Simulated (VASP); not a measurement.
All values below come from PBE GGA, VASP's PBE PAW potentials (set 64) (plane waves; VASP).

VASP ran on this input.

**KPOINTS**
```
Automatic mesh
0
Gamma
11 11 11
0 0 0
```

### POSCAR
```
BN
1.0
  0.0000000000   1.8130000000   1.8130000000
  1.8130000000   0.0000000000   1.8130000000
  1.8130000000   1.8130000000   0.0000000000
B N
1 1
Cart
  0.0000000000   0.0000000000   0.0000000000
  2.7195000000   2.7195000000   2.7195000000
```

INCAR:
```
SYSTEM = BN
PREC = Accurate
ENCUT = 500
EDIFF = 1E-6
NELM = 100
ALGO = Normal
LREAL = .FALSE.
LASPH = .TRUE.
ISMEAR = 0
SIGMA = 0.05
GGA = PE
LWAVE = .FALSE.
LCHARG = .FALSE.
IBRION = 2
ISIF = 3
NSW = 60
EDIFFG = -0.01
```

POTCAR, in this order: B N (PBE.64 set). Program: vasp_std.

Q: What will the output report for the number of irreducible k-points (NKPTS), largest plane-wave count, number of space-group operations, FFT grid (NGX, NGY, NGZ)?

A: 
The number of irreducible k-points (NKPTS) comes out as 56. The largest plane-wave count comes out as 310, the number of space-group operations comes out as 24 and the FFT grid (NGX, NGY, NGZ) is 20 × 20 × 20.

The structure comes from a computed database's BN entry (F-43m); how it stands against other phases isn't given here. The relaxation met its stopping criterion at the first step, so the cell stayed as given.
